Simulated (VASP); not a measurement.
# ThSb (P6_3/mmc) in VASP: further runs

The runs below take ThSb through single point, relaxation of shape and atoms at fixed volume, with PBEsol.

Program: VASP 6.6.1. These are calculated values, not measurements. Logs are shortened: lines on timing, memory, paths and dates and some standing lists are left out, and cuts for length are marked.

### Step 1. The cell of the first run

The structure is hexagonal, space group P6_3/mmc (No. 194). Conventional cell: a = 4.929 Å, b = 4.929 Å, c = 6.870 Å, α = 90.00°, β = 90.00°, γ = 120.00°. Th (site symmetry -3m) has 6 Sb at 3.32 Å and 2 Th at 3.43 Å within 4.4 Å. Within 4.5 Å of Sb (site symmetry -6m2) lie 6 Th at 3.32 Å and 6 Sb at 4.46 Å.

### Step 2. Single point, PBEsol

INCAR

```
PREC     = Accurate       # precision mode
ENCUT    = 520            # plane-wave cutoff, eV
EDIFF    = 1E-6           # SCF threshold, eV
ISMEAR   = 0              # smearing method
SIGMA    = 0.05           # smearing width, eV
LREAL    = False          # projectors in reciprocal space
LASPH    = True           # aspherical terms in the spheres
NELM     = 100            # most SCF steps
ALGO     = Normal         # electronic algorithm
ISIF     = 2              # what is computed and relaxed
LWAVE    = False          # write WAVECAR
LCHARG   = False          # write CHGCAR
GGA      = PS             # functional
NBANDS   = 25             # bands
```

KPOINTS

```
Automatic mesh
0
Gamma
  4 4 4
```

POSCAR

```
ThSb
1.0
    4.9291234384      0.0000000000      0.0000000000
   -2.4645617192      4.2687461159      0.0000000000
    0.0000000000      0.0000000000      6.8699913299
Th Sb
2 2
Direct
    0.0000000000      0.0000000000      0.0000000000
    0.0000000000      0.0000000000      0.5000000000
    0.3333333333      0.6666666667      0.2500000000
    0.6666666667      0.3333333333      0.7500000000
```

Potentials or basis: VASP PAW PBE potentials, release 64 (Th, Sb).

The run is started by

```sh
> cat potpaw_PBE.64/Th/POTCAR potpaw_PBE.64/Sb/POTCAR > POTCAR
> mpirun -np 1 vasp_std > vasp.out
```

OUTCAR:

```text
PREC = Accurate
   ENCUT = 520
   EDIFF = 1E-6
   ISMEAR = 0
   LREAL = False
   LASPH = True
   NELM = 100
   ISIF = 2
   GGA = PS

 ion  position               nearest neighbor table
   1  0.000  0.000  0.000-   3 3.32   4 3.32   3 3.32   4 3.32   4 3.32   3 3.32   2 3.43   2 3.43

   2  0.000  0.000  0.500-   3 3.32   4 3.32   3 3.32   4 3.32   4 3.32   3 3.32   1 3.43   1 3.43

   3  0.333  0.667  0.250-   1 3.32   2 3.32   1 3.32   2 3.32   1 3.32   2 3.32
   4  0.667  0.333  0.750-   1 3.32   2 3.32   1 3.32   2 3.32   1 3.32   2 3.32

  LATTYP: Found a hexagonal cell.
 ALAT       =     4.9291234384
 C/A-ratio  =     1.3937551810

  Lattice vectors:

 A1 = (   4.9291234384,   0.0000000000,   0.0000000000)
 A2 = (  -2.4645617192,   4.2687461159,   0.0000000000)
 A3 = (   0.0000000000,   0.0000000000,   6.8699913299)

Analysis of symmetry for initial positions (statically):
=====================================================================
 Subroutine PRICEL returns:
 Original cell was already a primitive cell.

 Routine SETGRP: Setting up the symmetry group for a
 hexagonal supercell.

 Subroutine GETGRP returns: Found 24 space group operations
 (whereof 12 operations were pure point group operations)
 out of a pool of 24 trial point group operations.

The static configuration has the point symmetry D_3d.
 The point group associated with its full space group is D_6h.

Analysis of symmetry for dynamics (positions and initial velocities):
=====================================================================
 Subroutine PRICEL returns:
 Original cell was already a primitive cell.

 Routine SETGRP: Setting up the symmetry group for a
 hexagonal supercell.

 Subroutine GETGRP returns: Found 24 space group operations
 (whereof 12 operations were pure point group operations)
 out of a pool of 24 trial point group operations.

The dynamic configuration has the point symmetry D_3d.
 The point group associated with its full space group is D_6h.

 Subroutine INISYM returns: Found 24 space group operations
 (whereof 12 operations are pure point group operations),
 and found     1 'primitive' translations

----------------------------------------------------------------------------------------

                                     Primitive cell

  volume of cell :     144.5527

  direct lattice vectors                    reciprocal lattice vectors
     4.929123438  0.000000000  0.000000000     0.202875828  0.117130414  0.000000000
    -2.464561719  4.268746116  0.000000000     0.000000000  0.234260828  0.000000000
     0.000000000  0.000000000  6.869991330     0.000000000  0.000000000  0.145560591

  length of vectors
     4.929123438  4.929123438  6.869991330     0.234260828  0.234260828  0.145560591

  position of ions in fractional coordinates (direct lattice)
     0.000000000  0.000000000  0.000000000
     0.000000000  0.000000000  0.500000000
     0.333333333  0.666666667  0.250000000
     0.666666667  0.333333333  0.750000000

  ion indices of the primitive-cell ions
   primitive index   ion index
                 1           1
                 2           2
                 3           3
                 4           4

----------------------------------------------------------------------------------------

 KPOINTS: Automatic mesh

Automatic generation of k-mesh.
 Grid dimensions read from file:
 generate k-points for:    4    4    4

 Generating k-lattice:

  Cartesian coordinates                     Fractional coordinates (reciprocal lattice)
     0.050718957  0.029282604  0.000000000     0.250000000  0.000000000  0.000000000
     0.000000000  0.058565207  0.000000000     0.000000000  0.250000000  0.000000000
     0.000000000  0.000000000  0.036390148     0.000000000  0.000000000  0.250000000

  Length of vectors
     0.058565207  0.058565207  0.036390148

  Shift w.r.t. Gamma in fractional coordinates (k-lattice)
     0.000000000  0.000000000  0.000000000

 Subroutine IBZKPT returns following result:
 ===========================================

 Found     12 irreducible k-points:

 Following reciprocal coordinates:
            Coordinates               Weight
  0.000000  0.000000  0.000000      1.000000
  0.250000  0.000000  0.000000      6.000000
  0.500000  0.000000  0.000000      3.000000
  0.250000  0.250000  0.000000      6.000000
  0.000000  0.000000  0.250000      2.000000
  0.250000  0.000000  0.250000     12.000000
  0.500000  0.000000  0.250000      6.000000
  0.250000  0.250000  0.250000     12.000000
  0.000000  0.000000  0.500000      1.000000
  0.250000  0.000000  0.500000      6.000000
  0.500000  0.000000  0.500000      3.000000
  0.250000  0.250000  0.500000      6.000000
   k-points           NKPTS =     12   k-points in BZ     NKDIM =     12   number of bands    NBANDS=     25
   number of dos      NEDOS =    301   number of ions     NIONS =      4
   total plane-waves  NPLWV =  86400
   dimension x,y,z NGX =    40 NGY =   40 NGZ =   54
   dimension x,y,z NGXF=    80 NGYF=   80 NGZF=  108
   ions per type =               2   2
   NGX,Y,Z   is equivalent  to a cutoff of  13.49, 13.49, 13.07 a.u.
   NGXF,Y,Z  is equivalent  to a cutoff of  26.98, 26.98, 26.13 a.u.
 SYSTEM =  unknown system
   PREC   = accura    normal or accurate (medium, high low for compatibility)
   ISTART =      0    job   : 0-new  1-cont  2-samecut
   ICHARG =      2    charge: 1-file 2-atom 10-const
   ISPIN  =      1    spin polarized calculation?
   LNONCOLLINEAR =      F non collinear calculations
   LSORBIT =      F    spin-orbit coupling
   LASPH  =      T    aspherical Exc in radial PAW
   ENCUT  =  520.0 eV  38.22 Ry    6.18 a.u.   9.16  9.16 12.77*2*pi/ulx,y,z
   NELM   =    100;   NELMIN=  2; NELMDL= -5     # of ELM steps
   EDIFF  = 0.1E-05   stopping-criterion for ELM
   LREAL  =      F    real-space projection
   EDIFFG = 0.1E-04   stopping-criterion for IOM
   NSW    =      0    number of steps for IOM
   IBRION =     -1    ionic relax: 0-MD 1-quasi-New 2-CG
   NFREE  =      0    steps in history (QN), initial steepest desc. (CG)
   ISIF   =      2    stress and relaxation
   ISYM   =      2    0-nonsym 1-usesym 2-fastsym
   POTIM  = 0.5000    time-step for ionic-motion
   TEBEG  =    0.0;   TEEND  =   0.0 temperature during run
   PSTRESS=    0.0 pullay stress
   NELECT =      34.0000    total number of electrons
   NUPDOWN=      -1.0000    fix difference up-down
   EMIN   =  10.00;   EMAX   =-10.00  energy-range for DOS
   EFERMI =   0.00;   METHOD = LEGACY
   ISMEAR =     0;   SIGMA  =   0.05  broadening in eV -4-tet -1-fermi 0-gaus
   EFERMI_NEDOS =   21; number of points for ismear=-14 and -15
   IALGO  =     38    algorithm
   IMIX   =      4    mixing-type and parameters
     AMIX     =   0.40;   BMIX     =  1.00
     AMIX_MAG =   1.60;   BMIX_MAG =  1.00
  volume/ion in A,a.u.               =      36.14       243.87
  Fermi-wavevector in a.u.,A,eV,Ry     =   1.010553  1.909668 13.894504  1.021217
  Thomas-Fermi vector in A             =   2.143549
   LORBIT       =      0    0 simple, 1 ext, 2 COOP (PROOUT), +10 PAW based schemes
   GGA     = PS    functional components
   LHFCALC =     F    Hartree Fock is set to
   AEXX    =    0.0000 exact exchange contribution
   IVDW    =     0    specifies the selected vdW correction
   LEPSILON=     F    determine dielectric tensor
   LRPA    =     F    only Hartree local field effects (RPA)
 non-spin polarized calculation
 Gauss-broadening in eV      SIGMA  =   0.05
  energy-cutoff  :      520.00
  volume of cell :      144.55
 maximum number of plane-waves:      3920
 NGX is ok and might be reduce to    40
   NGX = 19   NGY = 19   NGZ = 25

 number of electron      33.9999999 magnetization

 Free energy of the ion-electron system (eV)
  ---------------------------------------------------
  ext. energy  EPLUGINS =         0.00000000
  ---------------------------------------------------
  free energy    TOTEN  =       -27.69185801 eV

  energy without entropy =      -27.68683641  energy(sigma->0) =      -27.68934721

 E-fermi :   6.1223     XC(G=0):  -9.6132

 val. band max:        5.9921319865   @ k =   0.2500   0.0000   0.0000
 cond. band min:       6.1382212467   @ k =   0.2500   0.0000   0.5000
 fundamental gap:      0.1460892602
 Fermi energy:         6.1223185631

 k-point     1 :       0.0000    0.0000    0.0000
  band No.  band energies     occupation
      1     -34.4092      2.00000
      2     -34.2938      2.00000
      3     -13.0322      2.00000
      4     -12.3062      2.00000
      5     -12.3062      2.00000
      6     -12.0811      2.00000
[... 17 lines left out ...]
     24       7.0207      0.00000
     25       7.3898      0.00000

 k-point     2 :       0.2500    0.0000    0.0000
  band No.  band energies     occupation
      1     -34.4080      2.00000
      2     -34.2928      2.00000
      3     -13.0091      2.00000
      4     -12.3907      2.00000
      5     -12.3232      2.00000
      6     -12.1305      2.00000
[... 17 lines left out ...]
     24       7.4692      0.00000
     25       7.5786      0.00000

 k-point     3 :       0.5000    0.0000    0.0000
  band No.  band energies     occupation
      1     -34.4069      2.00000
      2     -34.2919      2.00000
      3     -12.9858      2.00000
      4     -12.4715      2.00000
      5     -12.3402      2.00000
      6     -12.1788      2.00000
[... 216 lines left out ...]
 k-point    11 :       0.5000    0.0000    0.5000
  band No.  band energies     occupation
      1     -34.3499      2.00000
      2     -34.3499      2.00000
      3     -12.3300      2.00000
      4     -12.3300      2.00000
      5     -12.2226      2.00000
      6     -12.2226      2.00000
[... 17 lines left out ...]
     24       7.3309      0.00000
     25       7.3914      0.00000

 k-point    12 :       0.2500    0.2500    0.5000
  band No.  band energies     occupation
      1     -34.3499      2.00000
      2     -34.3499      2.00000
      3     -12.3055      2.00000
      4     -12.3055      2.00000
      5     -12.2488      2.00000
      6     -12.2488      2.00000
[... 17 lines left out ...]
     24       7.3181      0.00000
     25       7.5738      0.00000

------------------------ aborting loop because EDIFF is reached ----------------------------------------

  FORCE on cell =-STRESS in cart. coord.  units (eV):
  Direction    XX          YY          ZZ          XY          YZ          ZX
  --------------------------------------------------------------------------------------
  -------------------------------------------------------------------------------------
  Total       -7.1838991     -7.1838991     -0.8046575      0.0000000     -0.0000000      0.0000000
  in kB      -79.6241115    -79.6241115     -8.9185740      0.0000000     -0.0000000      0.0000000
  external PRESSURE =     -56.0555990 kB  Pullay stress =       0.0000000 kB

 VOLUME and BASIS-vectors are now :
 -----------------------------------------------------------------------------
  energy-cutoff  :      520.00
  volume of cell :      144.55
      direct lattice vectors                 reciprocal lattice vectors
     4.929123438  0.000000000  0.000000000     0.202875828  0.117130414  0.000000000
    -2.464561719  4.268746116  0.000000000     0.000000000  0.234260828  0.000000000
     0.000000000  0.000000000  6.869991330     0.000000000  0.000000000  0.145560591

 POSITION                                       TOTAL-FORCE (eV/Angst)
 -----------------------------------------------------------------------------------
      0.00000      0.00000      0.00000        -0.000000      0.000000      0.000000
      0.00000      0.00000      3.43500        -0.000000      0.000000      0.000000
     -0.00000      2.84583      1.71750         0.000000      0.000000      0.000000
      2.46456      1.42292      5.15249        -0.000000      0.000000      0.000000
 -----------------------------------------------------------------------------------
    total drift:                                0.000000     -0.000000     -0.000000

  FREE ENERGIE OF THE ION-ELECTRON SYSTEM (eV)
  ---------------------------------------------------
  free  energy   TOTEN  =       -27.6918580107 eV

  energy  without entropy=      -27.6868364119  energy(sigma->0) =      -27.68934721
```

Run time: 39 s. Hardware: 1 thread of Intel Xeon 6975P-C (Granite Rapids), shared host; peak memory 0.29 GiB.

What came out:

```
Free energy            : -27.6919 eV
Pressure               : -5.6 GPa
Band gap on the k mesh : zero (bands 17 and 18 overlap by 0.72 eV)
```

Caveat: the k points lie up to 0.37 Å⁻¹ apart, too coarse for converged energies and pressures of a metal; the PAW data sets were made with another functional, which shifts forces and pressure a little; spin-orbit coupling is left out, which moves the levels of the heavy elements.

### Step 3. Single point, PBEsol

This run uses another cell than the first one, of 32.18 Å³/atom.

INCAR

```
SYSTEM = ThSb
  PREC = Accurate
  ENCUT = 520
  EDIFF = 1E-6
  ISMEAR = 0
  SIGMA = 0.05
  LREAL = .False.
  LASPH = .True.
  NELM = 100
  ALGO = Normal
  ISIF = 2
  LWAVE = .False.
  LCHARG = .False.
  GGA = PS
  NBANDS = 25
```

KPOINTS

```
Automatic mesh
0
Gamma
  10 10 6
  0 0 0
```

POSCAR

```
ThSb
1.0
    4.3867996798      0.0000000000      0.0000000000
   -2.1933998399      3.7990799640      0.0000000000
    0.0000000000      0.0000000000      7.7225729038
Th Sb
2 2
Direct
    0.0000000000      0.0000000000      0.0000000000
    0.0000000000      0.0000000000      0.5000000000
    0.3333333333      0.6666666667      0.2500000000
    0.6666666667      0.3333333333      0.7500000000
```

Potentials or basis: VASP PAW PBE potentials, release 64 (Th, Sb).

The run is started by

```sh
> cat potpaw_PBE.64/Th/POTCAR potpaw_PBE.64/Sb/POTCAR > POTCAR
> mpirun -np 1 vasp_std > vasp.out
```

Wall time 1.9 min (1 thread of Intel Xeon 6975P-C (Granite Rapids), shared host); peak memory 0.38 GiB.

Results (log left out):

```
Free energy            : -28.4712 eV
Pressure               : 0.0 GPa
Band gap on the k mesh : zero (bands 17 and 18 overlap by 0.53 eV)
```

Stress tensor (GPa, compression positive):
```
0.00 0.00 0.00
0.00 0.00 0.00
0.00 0.00 0.11
```

Levels at points of the mesh, in eV from the Fermi level:
```csv
k point,band 14,band 15,band 16,band 17,band 18,band 19,band 20,band 21
"(0.00, 0.00, 0.00)",-1.45,-1.16,-0.89,-0.89,0.43,0.43,0.48,0.48
"(0.50, 0.00, 0.00)",-2.12,-1.61,-1.43,-1.15,0.48,1.08,1.34,1.41
"(0.00, 0.00, 0.50)",-1.97,-1.97,-1.97,0.06,0.06,0.85,0.85,0.85
"(0.50, 0.00, 0.50)",-2.32,-2.07,-2.07,-0.23,-0.23,1.12,1.12,1.35
```

Caveat: the PAW data sets were made with another functional, which shifts forces and pressure a little; spin-orbit coupling is left out, which moves the levels of the heavy elements.

[end of part 1 of 2]
